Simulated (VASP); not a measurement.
# Converging a slab model of Ag(100), part 2 of 5

How far does the level below the vacuum of Ag(100) depend on the numerical settings, and how far on the functional?

VASP 6.6.1, plane waves and PAW; the level of theory is named at each step.

So far, highest filled level below the vacuum (eV): step 2 (the base run) 4.33; step 3 (another mesh, mesh points along a 3, k-mesh 3×3×1) 4.20.

## Step 4: Another mesh, mesh points along a 6, k-mesh 6×6×1

Level of this step: PBE; plane waves and PAW (Ag) (VASP).

File INCAR:

```
SYSTEM = Ag
PREC = Normal
ENCUT = 350
EDIFF = 1E-06
NELM = 120
ISMEAR = 1
SIGMA = 0.1
LREAL = .FALSE.
ALGO = Normal
GGA = PE
NBANDS = 47
LORBIT = 11
LWAVE = .FALSE.
LCHARG = .FALSE.
KPAR = 4
IDIPOL = 3
LDIPOL = .TRUE.
DIPOL = 0.5 0.5 0.5
LVHAR = .TRUE.
LVACPOTAV = .TRUE.
```

File POSCAR:

```
Ag
1.0
    2.8920667351      0.0000000000      0.0000000000
    0.0000000000      2.8920667351      0.0000000000
    0.0000000000      0.0000000000     30.2700000000
Ag
7
Direct
    0.0000000000      0.0000000000      0.2973240833
    0.5000000000      0.5000000000      0.3648827222
    0.0000000000      0.0000000000      0.4324413611
    0.5000000000      0.5000000000      0.5000000000
    0.0000000000      0.0000000000      0.5675586389
    0.5000000000      0.5000000000      0.6351172778
    0.0000000000      0.0000000000      0.7026759167
```

File KPOINTS:

```
Automatic mesh
0
Gamma
6 6 1
0 0 0
```

The projector-augmented-wave data sets are Ag (PBE family, release 64).

Started as:

```bash
$ mpirun -np 4 vasp_std
```

The program printed:

```text
[... set-up lines as in an earlier step ...]
 entering main loop
       N       E                     dE             d eps       ncg     rms          rms(c)
DAV:   1     0.413559123118E+03    0.41356E+03   -0.30118E+04   940   0.107E+03
DAV:   2    -0.693371948928E+01   -0.42049E+03   -0.39843E+03  1055   0.273E+02
DAV:   3    -0.194160283090E+02   -0.12482E+02   -0.12299E+02  1038   0.485E+01
DAV:   4    -0.195734224219E+02   -0.15739E+00   -0.15711E+00  1098   0.551E+00
[...]
DAV:  21    -0.179559790707E+02   -0.54580E-05   -0.41872E-07   609   0.288E-03    0.330E-04
DAV:  22    -0.179559801796E+02   -0.11089E-05   -0.70352E-08   582   0.122E-03    0.235E-04
DAV:  23    -0.179559809474E+02   -0.76776E-06   -0.45951E-08   575   0.193E-03
 [... a notice as in an earlier step ...]

   1 F= -.17955981E+02 E0= -.17952497E+02  d E =-.104518E-01
```

It took 10 s on 4 MPI ranks of Intel Xeon 6975P-C (Granite Rapids), shared host; peak memory 0.74 GiB.

Parts of OUTCAR (step 4):

```text
  Total        1.0397660      1.0397660      1.7369821      0.0000000      0.0000000      0.0000000
  in kB        6.5798675      6.5798675     10.9920045      0.0000000      0.0000000      0.0000000
  external PRESSURE =       8.0505798 kB  Pullay stress =       0.0000000 kB

 POSITION                                       TOTAL-FORCE (eV/Angst)
 -----------------------------------------------------------------------------------
      0.00000      0.00000      9.00000         0.000000      0.000000     -0.177598
      1.44603      1.44603     11.04500        -0.000000     -0.000000     -0.056241
      0.00000      0.00000     13.09000         0.000000      0.000000      0.031750
      1.44603      1.44603     15.13500        -0.000000      0.000000      0.000000
      0.00000      0.00000     17.18000        -0.000000      0.000000     -0.031750
      1.44603      1.44603     19.22500         0.000000     -0.000000      0.056241
      0.00000      0.00000     21.27000        -0.000000      0.000000      0.177598
 -----------------------------------------------------------------------------------
    total drift:                                0.000000     -0.000000      0.000000

  FREE ENERGIE OF THE ION-ELECTRON SYSTEM (eV)
  ---------------------------------------------------
  free  energy   TOTEN  =       -17.9559809474 eV

  energy  without entropy=      -17.9455291406  energy(sigma->0) =      -17.95249701

[... 1 part as in an earlier step ...]

[... 2 further parts left out ...]
[key lines of the parts left out:]
E-fermi :   1.7356
```

Against the base run its depth below the vacuum changes by -0.04 eV and the energy by +29.1 meV an atom.

## Step 5: Another mesh, mesh points along a 12, k-mesh 12×12×1

INCAR is that of step 4.

POSCAR is that of step 4.

File KPOINTS:

```
Automatic mesh
0
Gamma
12 12 1
0 0 0
```

Started as:

```bash
$ mpirun -np 4 vasp_std
```

The program printed:

```text
[... set-up lines as in an earlier step ...]
 entering main loop
       N       E                     dE             d eps       ncg     rms          rms(c)
DAV:   1     0.405093684383E+03    0.40509E+03   -0.30278E+04  2672   0.107E+03
DAV:   2    -0.762439473878E+01   -0.41272E+03   -0.39270E+03  2892   0.271E+02
DAV:   3    -0.195884342080E+02   -0.11964E+02   -0.11782E+02  2963   0.476E+01
DAV:   4    -0.197420261516E+02   -0.15359E+00   -0.15352E+00  3070   0.547E+00
[...]
DAV:  19    -0.181309045431E+02   -0.11700E-04   -0.10199E-06  1742   0.370E-03    0.995E-04
DAV:  20    -0.181309074737E+02   -0.29307E-05   -0.29940E-07  1735   0.286E-03    0.264E-04
DAV:  21    -0.181309081046E+02   -0.63086E-06   -0.34168E-08  1652   0.106E-03
 [... a notice as in an earlier step ...]

   1 F= -.18130908E+02 E0= -.18131289E+02  d E =0.114406E-02
```

Run time: 19 s. Hardware: 4 MPI ranks; peak memory 0.98 GiB; 74 s of CPU time.

From OUTCAR (step 5):

```text
  Total        0.8933323      0.8933323      1.3497986      0.0000000     -0.0000000      0.0000000
  in kB        5.6532031      5.6532031      8.5418218      0.0000000     -0.0000000      0.0000000
  external PRESSURE =       6.6160760 kB  Pullay stress =       0.0000000 kB

 POSITION                                       TOTAL-FORCE (eV/Angst)
 -----------------------------------------------------------------------------------
      0.00000      0.00000      9.00000         0.000000      0.000000     -0.111287
      1.44603      1.44603     11.04500         0.000000     -0.000000     -0.099407
      0.00000      0.00000     13.09000        -0.000000      0.000000      0.013214
      1.44603      1.44603     15.13500        -0.000000      0.000000      0.000000
      0.00000      0.00000     17.18000        -0.000000      0.000000     -0.013214
      1.44603      1.44603     19.22500        -0.000000     -0.000000      0.099407
      0.00000      0.00000     21.27000        -0.000000      0.000000      0.111287
 -----------------------------------------------------------------------------------
    total drift:                                0.000000     -0.000000      0.000000

  FREE ENERGIE OF THE ION-ELECTRON SYSTEM (eV)
  ---------------------------------------------------
  free  energy   TOTEN  =       -18.1309081046 eV

  energy  without entropy=      -18.1320521669  energy(sigma->0) =      -18.13128946

[... 1 part as in an earlier step ...]

[... 2 further parts left out ...]
[key lines of the parts left out:]
E-fermi :   1.7617
```

Against the base run its depth below the vacuum changes by -0.08 eV and the energy by +3.5 meV an atom.

## Step 6: Comparing the runs

Times are for 4 MPI ranks of Intel Xeon 6975P-C (Granite Rapids), shared host. The series side by side:

```tsv
no.	mesh points along a	highest filled level below the vacuum (eV)	energy at zero smearing (eV)	time	memory (GiB)
1	3	4.203	-18.96	3.4 s	0.43
2	6	4.286	-17.95	10 s	0.74
3	12	4.243	-18.13	19 s	0.98
```

## Step 7: Another vacuum, vacuum width 5

Too little vacuum lets the faces of neighbouring images overlap, and too much only costs plane waves.

INCAR is that of step 5.

File POSCAR:

```
Ag
1.0
    2.8920667351      0.0000000000      0.0000000000
    0.0000000000      2.8920667351      0.0000000000
    0.0000000000      0.0000000000     17.2700000000
Ag
7
Direct
    0.0000000000      0.0000000000      0.1447596989
    0.5000000000      0.5000000000      0.2631731326
    0.0000000000      0.0000000000      0.3815865663
    0.5000000000      0.5000000000      0.5000000000
    0.0000000000      0.0000000000      0.6184134337
    0.5000000000      0.5000000000      0.7368268674
    0.0000000000      0.0000000000      0.8552403011
```

File KPOINTS:

```
Automatic mesh
0
Gamma
9 9 1
0 0 0
```

Started as:

```bash
$ mpirun -np 4 vasp_std
```

The program printed:

```text
[... set-up lines as in an earlier step ...]
 entering main loop
       N       E                     dE             d eps       ncg     rms          rms(c)
DAV:   1     0.418150577626E+03    0.41815E+03   -0.31455E+04  1434   0.116E+03
DAV:   2    -0.931798780119E+01   -0.42747E+03   -0.40536E+03  1480   0.297E+02
DAV:   3    -0.196942942452E+02   -0.10376E+02   -0.10258E+02  1592   0.500E+01
DAV:   4    -0.197739295106E+02   -0.79635E-01   -0.79619E-01  1535   0.426E+00
DAV:   5    -0.197752534784E+02   -0.13240E-02   -0.13239E-02  1592   0.553E-01    0.126E+01
DAV:   6    -0.182346051049E+02    0.15406E+01   -0.52828E+00  1536   0.145E+01    0.820E+00
DAV:   7    -0.181753041063E+02    0.59301E-01   -0.12706E-01  1508   0.193E+00    0.430E+00
DAV:   8    -0.181603452949E+02    0.14959E-01   -0.10761E-02  1508   0.765E-01    0.153E-01
DAV:   9    -0.181603054355E+02    0.39859E-04   -0.41900E-03  1522   0.761E-01    0.926E-02
DAV:  10    -0.181602454975E+02    0.59938E-04   -0.10123E-03  1546   0.428E-01    0.416E-02
DAV:  11    -0.181603114604E+02   -0.65963E-04   -0.19762E-04  1494   0.108E-01    0.251E-02
DAV:  12    -0.181603533313E+02   -0.41871E-04   -0.40134E-05  1459   0.359E-02    0.812E-03
DAV:  13    -0.181603626830E+02   -0.93516E-05   -0.80230E-06  1431   0.199E-02    0.419E-03
DAV:  14    -0.181603657062E+02   -0.30232E-05   -0.35687E-06  1150   0.117E-02    0.173E-03
DAV:  15    -0.181603662550E+02   -0.54878E-06   -0.68581E-07  1029   0.531E-03
 -----------------------------------------------------------------------------
|                                                                             |
|           W    W    AA    RRRRR   N    N  II  N    N   GGGG   !!!           |
|           W    W   A  A   R    R  NN   N  II  NN   N  G    G  !!!           |
|           W    W  A    A  R    R  N N  N  II  N N  N  G       !!!           |
|           W WW W  AAAAAA  RRRRR   N  N N  II  N  N N  G  GGG   !            |
|           WW  WW  A    A  R   R   N   NN  II  N   NN  G    G                |
|           W    W  A    A  R    R  N    N  II  N    N   GGGG   !!!           |
|                                                                             |
|     The minimum charge density times volume of the cell along the axis      |
|     of the dipole correction is larger 1E-1, which could mean that your     |
|     workfunction is not accurate as there is no field free region in        |
|     your cell. Please consider either increasing the size of your cell      |
|     along the dipole correction (vacuum dimension) or perhaps               |
|     increasing the precision of your calculation.                           |
|                                                                             |
 -----------------------------------------------------------------------------

 [... a notice as in an earlier step ...]

   1 F= -.18160366E+02 E0= -.18158764E+02  d E =-.480538E-02
 -----------------------------------------------------------------------------
|                                                                             |
|           W    W    AA    RRRRR   N    N  II  N    N   GGGG   !!!           |
|           W    W   A  A   R    R  NN   N  II  NN   N  G    G  !!!           |
|           W    W  A    A  R    R  N N  N  II  N N  N  G       !!!           |
|           W WW W  AAAAAA  RRRRR   N  N N  II  N  N N  G  GGG   !            |
|           WW  WW  A    A  R   R   N   NN  II  N   NN  G    G                |
|           W    W  A    A  R    R  N    N  II  N    N   GGGG   !!!           |
|                                                                             |
|     The minimum charge density times volume of the cell along the axis      |
|     of the dipole correction is larger 1E-1, which could mean that your     |
|     workfunction is not accurate as there is no field free region in        |
|     your cell. Please consider either increasing the size of your cell      |
|     along the dipole correction (vacuum dimension) or perhaps               |
|     increasing the precision of your calculation.                           |
|                                                                             |
 -----------------------------------------------------------------------------

 [... a notice as in an earlier step ...]
```

Elapsed: 5.2 s, on 4 MPI ranks; peak memory 0.61 GiB.

OUTCAR, selected parts (step 7):

```text
   ENCUT  =  350.0 eV  25.72 Ry    5.07 a.u.   4.41  4.41 26.34*2*pi/ulx,y,z

   NELECT =      77.0000    total number of electrons

 E-fermi :   6.2350

 k-point     1 :       0.0000    0.0000    0.0000
  band No.  band energies     occupation
    ...
     37       3.2823      2.00000
     38       3.4135      2.00000
     39       3.4135      2.00000
     40       3.6655      2.00000
     41       5.6032      2.00000
     42       6.4719     -0.00408
     43       8.2357      0.00000
     44      12.4969      0.00000
     45      15.4462      0.00000
     46      16.4150      0.00000
    ...

  Total        0.9563641      0.9563641      1.1002752      0.0000000      0.0000000      0.0000000
  in kB       10.6077893     10.6077893     12.2040210      0.0000000      0.0000000      0.0000000
  external PRESSURE =      11.1398665 kB  Pullay stress =       0.0000000 kB

 POSITION                                       TOTAL-FORCE (eV/Angst)
 -----------------------------------------------------------------------------------
      0.00000      0.00000      2.50000         0.000000      0.000000     -0.102634
      1.44603      1.44603      4.54500        -0.000000      0.000000     -0.131895
      0.00000      0.00000      6.59000         0.000000      0.000000     -0.011854
      1.44603      1.44603      8.63500        -0.000000     -0.000000      0.000000
      0.00000      0.00000     10.68000        -0.000000      0.000000      0.011854
      1.44603      1.44603     12.72500         0.000000     -0.000000      0.131895
      0.00000      0.00000     14.77000        -0.000000      0.000000      0.102634
 -----------------------------------------------------------------------------------
    total drift:                                0.000000     -0.000000     -0.000000

  FREE ENERGIE OF THE ION-ELECTRON SYSTEM (eV)
  ---------------------------------------------------
  free  energy   TOTEN  =       -18.1603662550 eV

  energy  without entropy=      -18.1555608758  energy(sigma->0) =      -18.15876446

[... 4 parts as in an earlier step ...]

[... 13 further parts left out ...]
```

This step gave:

```
electronic cycles       : 15
free energy (TOTEN)     : -18.16 eV
energy at zero smearing : -18.16 eV
Fermi energy            : 6.235 eV
```

Force by atom:

```tsv
atom	x (eV/Å)	y (eV/Å)	z (eV/Å)	size
Ag1	0.000	0.000	-0.103	0.103
Ag2	0.000	0.000	-0.132	0.132
Ag3	0.000	0.000	-0.012	0.012
Ag4	0.000	0.000	0.000	0.000
Ag5	0.000	0.000	0.012	0.012
Ag6	0.000	0.000	0.132	0.132
Ag7	0.000	0.000	0.103	0.103
```

The program found no flat vacuum in this gap and printed no vacuum level, so no level below the vacuum can be given.

## Step 8: Another vacuum, vacuum width 8

INCAR is that of step 7.

File POSCAR:

```
Ag
1.0
    2.8920667351      0.0000000000      0.0000000000
    0.0000000000      2.8920667351      0.0000000000
    0.0000000000      0.0000000000     20.2700000000
Ag
7
Direct
    0.0000000000      0.0000000000      0.1973359645
    0.5000000000      0.5000000000      0.2982239763
    0.0000000000      0.0000000000      0.3991119882
    0.5000000000      0.5000000000      0.5000000000
    0.0000000000      0.0000000000      0.6008880118
    0.5000000000      0.5000000000      0.7017760237
    0.0000000000      0.0000000000      0.8026640355
```

KPOINTS is that of step 7.

Started as:

```bash
$ mpirun -np 4 vasp_std
```

The program printed:

```text
[... set-up lines as in an earlier step ...]
 entering main loop
       N       E                     dE             d eps       ncg     rms          rms(c)
DAV:   1     0.415571527408E+03    0.41557E+03   -0.31281E+04  1410   0.113E+03
DAV:   2    -0.898764981033E+01   -0.42456E+03   -0.40323E+03  1494   0.289E+02
DAV:   3    -0.196598212586E+02   -0.10672E+02   -0.10550E+02  1592   0.489E+01
DAV:   4    -0.197648481342E+02   -0.10503E+00   -0.10500E+00  1640   0.478E+00
[...]
DAV:  14    -0.181521035315E+02    0.97774E-05   -0.92639E-06  1361   0.237E-02    0.454E-03
DAV:  15    -0.181520996416E+02    0.38899E-05   -0.32136E-06  1088   0.113E-02    0.133E-03
DAV:  16    -0.181520995343E+02    0.10724E-06   -0.36114E-07   974   0.434E-03
 [... a notice as in an earlier step ...]

   1 F= -.18152100E+02 E0= -.18150822E+02  d E =-.383201E-02
 [... a notice as in an earlier step ...]
```

Wall time 6.6 s (4 MPI ranks); peak memory 0.67 GiB; 24 s of CPU time.

Parts of OUTCAR (step 8):

```text
  Total        0.8286021      0.8286021      1.4081148      0.0000000      0.0000000      0.0000000
  in kB        7.8304409      7.8304409     13.3069427      0.0000000      0.0000000      0.0000000
  external PRESSURE =       9.6559415 kB  Pullay stress =       0.0000000 kB

 POSITION                                       TOTAL-FORCE (eV/Angst)
 -----------------------------------------------------------------------------------
      0.00000      0.00000      4.00000         0.000000      0.000000     -0.084328
      1.44603      1.44603      6.04500         0.000000      0.000000     -0.127839
      0.00000      0.00000      8.09000         0.000000      0.000000     -0.013781
      1.44603      1.44603     10.13500         0.000000      0.000000      0.000000
      0.00000      0.00000     12.18000        -0.000000      0.000000      0.013781
      1.44603      1.44603     14.22500         0.000000      0.000000      0.127839
      0.00000      0.00000     16.27000        -0.000000      0.000000      0.084328
 -----------------------------------------------------------------------------------
    total drift:                                0.000000      0.000000      0.000000

  FREE ENERGIE OF THE ION-ELECTRON SYSTEM (eV)
  ---------------------------------------------------
  free  energy   TOTEN  =       -18.1520995343 eV

  energy  without entropy=      -18.1482675286  energy(sigma->0) =      -18.15082220

[... 1 part as in an earlier step ...]

[... 2 further parts left out ...]
[key lines of the parts left out:]
E-fermi :   4.6784
```

The program found no flat vacuum in this gap and printed no vacuum level, so no level below the vacuum can be given.

## Step 9: Another vacuum, vacuum width 24

INCAR is that of step 8.

File POSCAR:

```
Ag
1.0
    2.8920667351      0.0000000000      0.0000000000
    0.0000000000      2.8920667351      0.0000000000
    0.0000000000      0.0000000000     36.2700000000
Ag
7
Direct
    0.0000000000      0.0000000000      0.3308519438
    0.5000000000      0.5000000000      0.3872346292
    0.0000000000      0.0000000000      0.4436173146
    0.5000000000      0.5000000000      0.5000000000
    0.0000000000      0.0000000000      0.5563826854
    0.5000000000      0.5000000000      0.6127653708
    0.0000000000      0.0000000000      0.6691480562
```

KPOINTS is that of step 8.

Started as:

```bash
$ mpirun -np 4 vasp_std
```

The program printed:

```text
[... set-up lines as in an earlier step ...]
 entering main loop
       N       E                     dE             d eps       ncg     rms          rms(c)
DAV:   1     0.404470113108E+03    0.40447E+03   -0.29396E+04  1482   0.103E+03
DAV:   2    -0.623346728183E+01   -0.41070E+03   -0.39122E+03  1614   0.263E+02
DAV:   3    -0.195835642003E+02   -0.13350E+02   -0.12955E+02  1557   0.480E+01
DAV:   4    -0.197691788799E+02   -0.18561E+00   -0.18552E+00  1649   0.575E+00
[...]
DAV:  20    -0.181586188103E+02   -0.35105E-05   -0.63911E-08   908   0.158E-03    0.203E-04
DAV:  21    -0.181586218984E+02   -0.30881E-05   -0.76413E-08   880   0.129E-03    0.926E-05
DAV:  22    -0.181586226178E+02   -0.71935E-06   -0.16645E-08   894   0.466E-04
 [... a notice as in an earlier step ...]

   1 F= -.18158623E+02 E0= -.18157392E+02  d E =-.369209E-02
```

Run time: 14 s. Hardware: 4 MPI ranks; peak memory 0.87 GiB.

OUTCAR, selected parts (step 9):

```text
  Total        0.8075399      0.8075399      1.4264377      0.0000000      0.0000000      0.0000000
  in kB        4.2649151      4.2649151      7.5335421      0.0000000      0.0000000      0.0000000
  external PRESSURE =       5.3544574 kB  Pullay stress =       0.0000000 kB

 POSITION                                       TOTAL-FORCE (eV/Angst)
 -----------------------------------------------------------------------------------
      0.00000      0.00000     12.00000        -0.000000      0.000000     -0.088313
      1.44603      1.44603     14.04500        -0.000000     -0.000000     -0.129255
      0.00000      0.00000     16.09000        -0.000000     -0.000000     -0.014514
      1.44603      1.44603     18.13500        -0.000000     -0.000000      0.000000
      0.00000      0.00000     20.18000        -0.000000     -0.000000      0.014514
      1.44603      1.44603     22.22500         0.000000     -0.000000      0.129255
      0.00000      0.00000     24.27000        -0.000000      0.000000      0.088313
 -----------------------------------------------------------------------------------
    total drift:                                0.000000     -0.000000      0.000000

  FREE ENERGIE OF THE ION-ELECTRON SYSTEM (eV)
  ---------------------------------------------------
  free  energy   TOTEN  =       -18.1586226178 eV

  energy  without entropy=      -18.1549305253  energy(sigma->0) =      -18.15739192

[... 1 part as in an earlier step ...]

[... 2 further parts left out ...]
[key lines of the parts left out:]
E-fermi :   0.7028
```

Against the base run its depth below the vacuum changes by +0.00 eV and the energy by -0.2 meV an atom.

## Step 10: Comparing the runs

Times are for 4 MPI ranks of Intel Xeon 6975P-C (Granite Rapids), shared host. The runs compared:

```tsv
no.	vacuum width	electronic cycles	time	memory (GiB)
1	5	15	5.2 s	0.61
2	8	16	6.6 s	0.67
3	24	22	14 s	0.87
```

(Continued in part 3 of 5.)

[Lines on the potential files, build, host, timing and source positions are cut from VASP's logs without a mark.]

[Logs are printed without paths, hosts, clocks, repeated set-up lines and the standing remarks that a program may print on its own settings, such as how far it seeks lower states.]

[Hosts, paths, dates, database ids (printed as entryN), source tags and the programs' standing remarks are cut or masked in the printed files.]

[In band tables of VASP the shares of atoms and orbitals are scaled to a sum of 1 inside the atoms' spheres.]

[Runs that stopped without an error message from VASP are left out.]
